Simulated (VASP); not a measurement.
# CdIr: structure and properties in VASP, part 2 of 5

Wanted: the relaxed cell of CdIr and its properties. The cell is generated by rule, not measured, and may not be a known phase.

VASP 6.6.1, plane waves and PAW; the level of theory is named at each step.

Still holding for the runs below: This run has no spin polarisation. Its electron count is odd, so without a moment it is a metal by construction. The k-mesh is coarse for a metal.

So far. Step 2 (Relaxing cell and atoms (PBE)): It ends with forces that vanish by symmetry and a pressure of 0.01 GPa. The relaxed cell has a = 2.762, c = 5.537 Å (conventional setting).

### 3. Second relaxation

Level of this step: PBE; plane waves and PAW (Cd, Ir); invented cell (VASP).

A relaxation keeps the plane waves of the cell it began with, so it is repeated from the new cell, on a basis made for it. The mesh changes with the cell too.

Contents of INCAR:

```
SYSTEM = CdIr
PREC = Accurate
ENCUT = 400
EDIFF = 1E-06
NELM = 100
ISMEAR = 0
SIGMA = 0.05
LREAL = .FALSE.
ALGO = Normal
GGA = PE
LORBIT = 11
LWAVE = .FALSE.
LCHARG = .FALSE.
IBRION = 2
NSW = 60
ISIF = 3
EDIFFG = -0.01
```

Contents of POSCAR:

```
CdIr
1.0
    2.7622693308      0.0000000008      0.0000000000
   -1.3811346689      2.3921954151      0.0000000000
    0.0000000000      0.0000000000      5.5370775334
Cd Ir
1 1
Direct
    0.0000000000      0.0000000000      0.0000000000
    0.0000000000      0.0000000000      0.5000000000
```

Contents of KPOINTS:

```
Automatic mesh
0
Gamma
9 9 4
0 0 0
```

The projector-augmented-wave data sets are Cd and Ir (PBE family, release 64).

Launch:

```console
$ mpirun -np 1 vasp_std
```

The log of the run:

```text
[... set-up lines as in an earlier step ...]
 entering main loop
       N       E                     dE             d eps       ncg     rms          rms(c)
DAV:   1     0.135336606089E+03    0.13534E+03   -0.93316E+03  1032   0.118E+03
DAV:   2    -0.466440618396E+01   -0.14000E+03   -0.13419E+03  1026   0.349E+02
DAV:   3    -0.911124425044E+01   -0.44468E+01   -0.43650E+01  1200   0.679E+01
DAV:   4    -0.914281357958E+01   -0.31569E-01   -0.31563E-01  1080   0.525E+00
DAV:   5    -0.914320514150E+01   -0.39156E-03   -0.39154E-03  1224   0.617E-01    0.923E+00
DAV:   6    -0.862219467391E+01    0.52101E+00   -0.90103E-01  1146   0.136E+01    0.569E+00
DAV:   7    -0.854018695744E+01    0.82008E-01   -0.46520E-01  1048   0.680E+00    0.202E+00
DAV:   8    -0.852181810236E+01    0.18369E-01   -0.10226E-01  1228   0.282E+00    0.120E+00
DAV:   9    -0.851684408548E+01    0.49740E-02   -0.14101E-02  1204   0.157E+00    0.163E-01
DAV:  10    -0.851669885435E+01    0.14523E-03   -0.77170E-04  1154   0.252E-01    0.640E-02
DAV:  11    -0.851668869865E+01    0.10156E-04   -0.13186E-04  1164   0.127E-01    0.126E-02
DAV:  12    -0.851668854446E+01    0.15419E-06   -0.87211E-06  1176   0.343E-02
   1 F= -.85166885E+01 E0= -.85140932E+01  d E =-.851669E+01
 curvature:   0.00 expect dE= 0.000E+00 dE for cont linesearch  0.000E+00
 trial: gam= 0.00000 g(F)=  0.586E-64 g(S)=  0.325E-02 ort = 0.000E+00 (trialstep = 0.100E+01)
 search vector abs. value=  0.325E-02
 bond charge predicted
       N       E                     dE             d eps       ncg     rms          rms(c)
DAV:   1    -0.855082859726E+01   -0.34140E-01   -0.87192E-01  1026   0.114E+01    0.118E+00
DAV:   2    -0.852192364383E+01    0.28905E-01   -0.84151E-02  1110   0.371E+00    0.435E-01
DAV:   3    -0.851848454507E+01    0.34391E-02   -0.13666E-02  1208   0.135E+00    0.360E-01
DAV:   4    -0.851713689066E+01    0.13477E-02   -0.24603E-03  1196   0.512E-01    0.163E-01
DAV:   5    -0.851685269307E+01    0.28420E-03   -0.47993E-04  1038   0.208E-01    0.431E-02
DAV:   6    -0.851685429825E+01   -0.16052E-05   -0.39810E-05  1134   0.650E-02    0.171E-02
DAV:   7    -0.851685438662E+01   -0.88368E-07   -0.27720E-06   790   0.170E-02
   2 F= -.85168544E+01 E0= -.85147185E+01  d E =-.165842E-03
[...]
3 F= -.85175759E+01 E0= -.85151958E+01  d E =-.887400E-03
[...]
4 F= -.85178014E+01 E0= -.85156785E+01  d E =-.225492E-03
 trial-energy change:   -0.000225  1 .order   -0.000226   -0.000554    0.000101
 step:   0.7664(harm=  0.7664)  dis= 0.00000  next Energy=    -8.517810 (dE=-0.234E-03)
 bond charge predicted
       N       E                     dE             d eps       ncg     rms          rms(c)
DAV:   1    -0.851791780290E+01   -0.11634E-03   -0.36559E-03  1032   0.662E-01    0.589E-02
DAV:   2    -0.851782885882E+01    0.88944E-04   -0.18363E-04  1122   0.185E-01    0.255E-02
DAV:   3    -0.851781257831E+01    0.16281E-04   -0.24868E-05  1082   0.546E-02    0.202E-02
DAV:   4    -0.851780970473E+01    0.28736E-05   -0.99374E-06  1176   0.321E-02    0.924E-03
DAV:   5    -0.851780887286E+01    0.83188E-06   -0.21273E-06   822   0.153E-02
   5 F= -.85178089E+01 E0= -.85156428E+01  d E =-.232929E-03
 curvature:  -0.46 expect dE=-0.238E-05 dE for cont linesearch -0.799E-07
 trial: gam=-0.01479 g(F)=  0.463E-62 g(S)=  0.514E-05 ort =-0.113E-04 (trialstep = 0.879E+00)
 search vector abs. value=  0.564E-05
 reached required accuracy - stopping structural energy minimisation
```

It took 39 s on 1 MPI rank of AMD EPYC 7R43, shared host; peak memory 0.11 GiB.

Parts of OUTCAR (step 3):

```text
  LATTYP: Found a hexagonal cell.
 ALAT       =     2.7622693308
 C/A-ratio  =     2.0045393372

The static configuration has the point symmetry D_6h.

 Found     36 irreducible k-points:

   k-points           NKPTS =     36   k-points in BZ     NKDIM =     36   number of bands    NBANDS=     14

   dimension x,y,z NGX =    18 NGY =   18 NGZ =   36
   dimension x,y,z NGXF=    36 NGYF=   36 NGZF=   72

   ENCUT  =  400.0 eV  29.40 Ry    5.42 a.u.   4.50  4.50  9.03*2*pi/ulx,y,z

   NELECT =      21.0000    total number of electrons

 E-fermi :   4.9877

 k-point     1 :       0.0000    0.0000    0.0000
  band No.  band energies     occupation
    ...
      6      -3.2699      2.00000
      7      -1.0530      2.00000
      8       2.6902      2.00000
      9       2.6902      2.00000
     10       2.7806      2.00000
     11       5.3836      0.00000
     12       5.3836      0.00000
     13       5.7831      0.00000
     14      16.7030      0.00000

 k-point     2 :       0.1111    0.0000    0.0000
  band No.  band energies     occupation
    ...
      6      -3.3010      2.00000
      7      -0.6529      2.00000
      8       2.4306      2.00000
      9       2.7962      2.00000
     10       3.0583      2.00000
     11       5.2873      0.00000
     12       5.5154      0.00000
     13       5.8611      0.00000
     14      17.4372      0.00000

  Total        0.0103160      0.0103160     -0.0006442     -0.0000000      0.0000000      0.0000000
  in kB        0.4529212      0.4529212     -0.0282840     -0.0000000      0.0000000      0.0000000
  external PRESSURE =       0.2925195 kB  Pullay stress =       0.0000000 kB

  energy-cutoff  :      400.00
  volume of cell :       36.49
      direct lattice vectors                 reciprocal lattice vectors
     2.752494948  0.000000001 -0.000000000     0.363306752  0.209755251 -0.000000000
    -1.376247478  2.383730551 -0.000000000    -0.000000000  0.419510502 -0.000000000
     0.000000000  0.000000000  5.561826449    -0.000000000  0.000000000  0.179797052

 POSITION                                       TOTAL-FORCE (eV/Angst)
 -----------------------------------------------------------------------------------
      0.00000      0.00000      0.00000        -0.000000      0.000000      0.000000
      0.00000      0.00000      2.78091         0.000000     -0.000000      0.000000
 -----------------------------------------------------------------------------------
    total drift:                                0.000000      0.000000     -0.000000

  FREE ENERGIE OF THE ION-ELECTRON SYSTEM (eV)
  ---------------------------------------------------
  free  energy   TOTEN  =        -8.5178088729 eV

  energy  without entropy=       -8.5134766729  energy(sigma->0) =       -8.51564277

 total charge
# of ion       s       p       d       tot
------------------------------------------
    1        0.563   0.394   9.487  10.443
    2        0.649   0.467   6.915   8.032
--------------------------------------------------
tot          1.212   0.861  16.402  18.474

[... 2 parts as in an earlier step ...]

[... 7 further parts left out ...]
```

CONTCAR:

```
CdIr
   1.00000000000000
     2.7524949480846828    0.0000000008086488   -0.0000000000000000
    -1.3762474775200146    2.3837305513267508   -0.0000000000000000
     0.0000000000000000    0.0000000000000000    5.5618264488620071
  Cd              Ir
     1     1
Direct
     0.0000000000000000    0.0000000000000000    0.0000000000000000
     0.0000000000000000    0.0000000000000000    0.5000000000000000
```

Relaxation path:

```csv
step,energy less that of the first step (eV),largest force (eV/Å),pressure (GPa),volume (Å³)
1,0.0000,0.0000,-0.59,36.59
2,-0.0002,0.0000,1.17,36.23
3,-0.0009,0.0000,0.32,36.40
4,-0.0011,0.0000,-0.02,36.51
5,-0.0011,0.0000,0.03,36.49
```

```csv
"conventional cell, symmetrised",before,after,change
a (Å),2.762,2.752,-0.4 %
b (Å),2.762,2.752,-0.4 %
c (Å),5.537,5.562,+0.4 %
volume (Å³/atom),18.29,18.25,-0.3 %
```

The relaxed structure:

```xyz
2
Lattice="2.7525 0.0000 0.0000 -1.3762 2.3837 0.0000 0.0000 0.0000 5.5618" Properties=species:S:1:pos:R:3 pbc="T T T"
Cd    0.0000    0.0000    0.0000
Ir    0.0000    0.0000    2.7809
```

This step gave:

| Item | Value |
| --- | --- |
| irreducible k-points | 36 |
| free energy (TOTEN) | -8.518 eV |
| energy at zero smearing | -8.516 eV |
| Fermi energy | 4.988 eV |
| pressure | 0.02925 GPa |
| SCF cycles over all ionic steps | 38 |

It ends with forces that vanish by symmetry and a pressure of 0.03 GPa.

### 4. Density, ELF and potential (PBE)

The relaxed cell gets a fresh self-consistent run, on a basis set for its own volume, to fix the density and to check the remaining stress.

Edit INCAR of step 3 so:

```diff
@@ -12,6 +12,5 @@
 LWAVE = .FALSE.
-LCHARG = .FALSE.
-IBRION = 2
-NSW = 60
-ISIF = 3
-EDIFFG = -0.01
+LCHARG = .TRUE.
+ISIF = 2
+LELF = .TRUE.
+LVHAR = .TRUE.
```

Contents of POSCAR:

```
CdIr
1.0
    2.7524949481      0.0000000008      0.0000000000
   -1.3762474775      2.3837305513      0.0000000000
    0.0000000000      0.0000000000      5.5618264489
Cd Ir
1 1
Direct
    0.0000000000      0.0000000000      0.0000000000
    0.0000000000      0.0000000000      0.5000000000
```

KPOINTS is that of step 3.

Launch:

```console
$ mpirun -np 1 vasp_std
```

The log of the run:

```text
[... set-up lines as in an earlier step ...]
 entering main loop
       N       E                     dE             d eps       ncg     rms          rms(c)
DAV:   1     0.139208124992E+03    0.13921E+03   -0.93493E+03  1032   0.119E+03
DAV:   2    -0.455899200774E+01   -0.14377E+03   -0.13777E+03  1014   0.354E+02
DAV:   3    -0.910877365536E+01   -0.45498E+01   -0.45083E+01  1188   0.697E+01
DAV:   4    -0.914015148239E+01   -0.31378E-01   -0.31366E-01  1044   0.546E+00
DAV:   5    -0.914068722460E+01   -0.53574E-03   -0.53573E-03  1242   0.666E-01    0.935E+00
DAV:   6    -0.862212177992E+01    0.51857E+00   -0.90063E-01  1164   0.136E+01    0.570E+00
DAV:   7    -0.854095556737E+01    0.81166E-01   -0.47269E-01  1040   0.680E+00    0.204E+00
DAV:   8    -0.852299145715E+01    0.17964E-01   -0.10990E-01  1214   0.290E+00    0.123E+00
DAV:   9    -0.851792792015E+01    0.50635E-02   -0.12568E-02  1184   0.154E+00    0.167E-01
DAV:  10    -0.851757629379E+01    0.35163E-03   -0.29177E-03  1266   0.409E-01    0.109E-01
DAV:  11    -0.851746260465E+01    0.11369E-03   -0.61378E-04  1198   0.257E-01    0.185E-02
DAV:  12    -0.851745878857E+01    0.38161E-05   -0.17996E-05  1134   0.483E-02    0.603E-03
DAV:  13    -0.851745886783E+01   -0.79265E-07   -0.88785E-07   616   0.104E-02
   1 F= -.85174589E+01 E0= -.85152940E+01  d E =-.432966E-02
```

Elapsed: 22 s, on 1 MPI rank; peak memory 0.11 GiB.

Parts of OUTCAR (step 4):

```text
  LATTYP: Found a hexagonal cell.
 ALAT       =     2.7524949481
 C/A-ratio  =     2.0206491034

The static configuration has the point symmetry D_6h.

 Found     36 irreducible k-points:

   ENCUT  =  400.0 eV  29.40 Ry    5.42 a.u.   4.49  4.49  9.07*2*pi/ulx,y,z

   NELECT =      21.0000    total number of electrons

 E-fermi :   4.9879

 k-point     1 :       0.0000    0.0000    0.0000
  band No.  band energies     occupation
    ...
      6      -3.2699      2.00000
      7      -1.0528      2.00000
      8       2.6905      2.00000
      9       2.6905      2.00000
     10       2.7807      2.00000
     11       5.3838      0.00000
     12       5.3838      0.00000
     13       5.7832      0.00000
     14      16.7031      0.00000

 k-point     2 :       0.1111   -0.0000    0.0000
  band No.  band energies     occupation
    ...
      6      -3.3010      2.00000
      7      -0.6527      2.00000
      8       2.4309      2.00000
      9       2.7963      2.00000
     10       3.0585      2.00000
     11       5.2875      0.00000
     12       5.5156      0.00000
     13       5.8612      0.00000
     14      17.4373      0.00000

  Total        0.0044249      0.0044249      0.0016219     -0.0000000      0.0000000      0.0000000
  in kB        0.1942751      0.1942751      0.0712081     -0.0000000      0.0000000      0.0000000
  external PRESSURE =       0.1532527 kB  Pullay stress =       0.0000000 kB

  energy-cutoff  :      400.00
  volume of cell :       36.49
      direct lattice vectors                 reciprocal lattice vectors
     2.752494948  0.000000001  0.000000000     0.363306752  0.209755251  0.000000000
    -1.376247477  2.383730551  0.000000000    -0.000000000  0.419510502  0.000000000
     0.000000000  0.000000000  5.561826449     0.000000000  0.000000000  0.179797052

 POSITION                                       TOTAL-FORCE (eV/Angst)
 -----------------------------------------------------------------------------------
      0.00000      0.00000      0.00000         0.000000      0.000000      0.000000
      0.00000      0.00000      2.78091        -0.000000      0.000000      0.000000
 -----------------------------------------------------------------------------------
    total drift:                               -0.000000      0.000000      0.000000

  FREE ENERGIE OF THE ION-ELECTRON SYSTEM (eV)
  ---------------------------------------------------
  free  energy   TOTEN  =        -8.5174588678 eV

  energy  without entropy=       -8.5131292039  energy(sigma->0) =       -8.51529404

[... 4 parts as in an earlier step ...]

[... 7 further parts left out ...]
```

This step gave:

```
SCF cycles              : 13
free energy (TOTEN)     : -8.517 eV
energy at zero smearing : -8.515 eV
pressure                : 0.01533 GPa
```

Valence electrons inside each PAW sphere by angular momentum. Sphere charges, by row:

```csv
atom,s (e),p (e),d (e),tot (e)
Cd1,0.563,0.394,9.487,10.44
Ir2,0.649,0.467,6.915,8.032
```

ELF in the ac plane at fractional y = 0.000, with atoms of Cd and Ir within 0.2 Å of it. It is the smooth field of the valence electrons, not physical close to the nuclei.

Values, 24 rows by 14 columns, each cell a mean:
```
0.00 0.00 0.03 0.15 0.28 0.26 0.21 0.23 0.21 0.26 0.28 0.15 0.03 0.00
0.04 0.06 0.13 0.24 0.29 0.23 0.20 0.23 0.20 0.23 0.29 0.24 0.13 0.06
0.18 0.20 0.25 0.28 0.24 0.19 0.19 0.21 0.19 0.19 0.24 0.28 0.25 0.20
0.26 0.26 0.25 0.22 0.19 0.18 0.18 0.17 0.18 0.18 0.19 0.22 0.25 0.26
0.23 0.23 0.22 0.21 0.20 0.18 0.16 0.15 0.16 0.18 0.20 0.21 0.22 0.23
0.30 0.29 0.28 0.26 0.23 0.19 0.16 0.15 0.16 0.19 0.23 0.26 0.28 0.29
0.36 0.35 0.34 0.31 0.27 0.24 0.21 0.19 0.21 0.24 0.27 0.31 0.34 0.35
0.31 0.32 0.35 0.35 0.32 0.28 0.26 0.25 0.26 0.28 0.32 0.35 0.35 0.32
0.15 0.18 0.26 0.33 0.35 0.31 0.30 0.31 0.30 0.31 0.35 0.33 0.26 0.18
0.03 0.05 0.11 0.23 0.32 0.34 0.34 0.35 0.34 0.34 0.32 0.23 0.11 0.05
0.00 0.01 0.03 0.11 0.24 0.33 0.36 0.38 0.36 0.33 0.24 0.11 0.03 0.01
0.36 0.00 0.01 0.06 0.19 0.32 0.37 0.40 0.37 0.32 0.19 0.06 0.01 0.00
0.00 0.00 0.02 0.09 0.23 0.33 0.37 0.39 0.37 0.33 0.23 0.09 0.02 0.00
0.02 0.04 0.10 0.21 0.31 0.34 0.34 0.36 0.34 0.34 0.31 0.21 0.10 0.04
0.13 0.16 0.24 0.32 0.35 0.32 0.31 0.32 0.31 0.32 0.35 0.32 0.24 0.16
0.29 0.31 0.34 0.35 0.32 0.28 0.26 0.26 0.26 0.28 0.32 0.35 0.34 0.31
0.36 0.35 0.34 0.32 0.28 0.24 0.21 0.20 0.21 0.24 0.28 0.32 0.34 0.35
0.32 0.31 0.30 0.28 0.24 0.20 0.17 0.16 0.17 0.20 0.24 0.28 0.30 0.31
0.23 0.23 0.22 0.21 0.20 0.18 0.16 0.15 0.16 0.18 0.20 0.21 0.22 0.23
0.26 0.26 0.24 0.21 0.19 0.18 0.18 0.17 0.18 0.18 0.19 0.21 0.24 0.26
0.20 0.22 0.26 0.27 0.23 0.19 0.19 0.20 0.19 0.19 0.23 0.27 0.26 0.22
0.06 0.07 0.15 0.25 0.28 0.22 0.20 0.23 0.20 0.22 0.28 0.25 0.15 0.07
0.00 0.01 0.04 0.16 0.29 0.25 0.21 0.23 0.21 0.25 0.29 0.16 0.04 0.01
0.13 0.00 0.01 0.12 0.27 0.27 0.21 0.23 0.21 0.27 0.27 0.12 0.01 0.00
```
Columns run along a (2.8 Å), rows up along c (5.6 Å). Atoms in or near the plane, at fractional coordinates: Cd at (0.00, 0.00), Ir at (0.00, 0.50).

Electrostatic potential energy in the ac plane at fractional y = 0.000, with atoms of Cd and Ir within 0.2 Å of it. With pseudopotentials it is smooth inside the atoms' cores, unlike the true potential.

Ten even steps from '0' (-48 eV) to '9' (3 eV):
```
66667788877666
66667789877666
66677899987766
77778999998777
77889999999887
88999999999998
99999999999999
88999999999998
77889999999887
45678999998765
22357899987532
00135789875310
00024789874200
00014789874100
00024789874200
00135789875310
22357899987532
45678999998765
77889999999887
88999999999998
99999999999999
88999999999998
77889999999887
77778999998777
66677899987766
66667789877666
66667788877666
66666788876666
```
Columns run along a (2.8 Å; values clipped at the 3rd and 97th percentile), rows up along c (5.6 Å). Atoms in or near the plane, at fractional coordinates: Cd at (0.00, 0.00), Ir at (0.00, 0.50).

Valence density in the ac plane at fractional y = 0.000, with atoms of Cd and Ir within 0.2 Å of it. It is the smooth field of the valence electrons, not physical close to the nuclei.

Ten even steps from '0' (0.1 e/Å³) to '9' (9.8 e/Å³):
```
87521000001257
55310000000135
32110000000112
11000000000001
00000000000000
00000000000000
00000000000000
00000000000000
00000000000000
11000000000001
11100000000011
21110000000111
22110000000112
22110000000112
22110000000112
21110000000111
11100000000011
11000000000001
00000000000000
00000000000000
00000000000000
00000000000000
00000000000000
11000000000001
32110000000112
55310000000135
87521000001257
98531000001358
```
Columns run along a (2.8 Å), rows up along c (5.6 Å). Atoms in or near the plane, at fractional coordinates: Cd at (0.00, 0.00), Ir at (0.00, 0.50).

In this run the pressure is 0.02 GPa, small enough to go on.

(Continued in part 3 of 5.)

[Lines on the potential files, build, host, timing and source positions are cut from VASP's logs without a mark.]

[Logs are printed without paths, hosts, clocks, repeated set-up lines and the standing remarks that a program may print on its own settings, such as how far it seeks lower states.]

[Hosts, paths, dates, database ids (printed as entryN), source tags and the programs' standing remarks are cut or masked in the printed files.]

[A measured line is paired with the nearest computed mode of its activity, which favours agreement.]

[In band tables of VASP the shares of atoms and orbitals are scaled to a sum of 1 inside the atoms' spheres.]
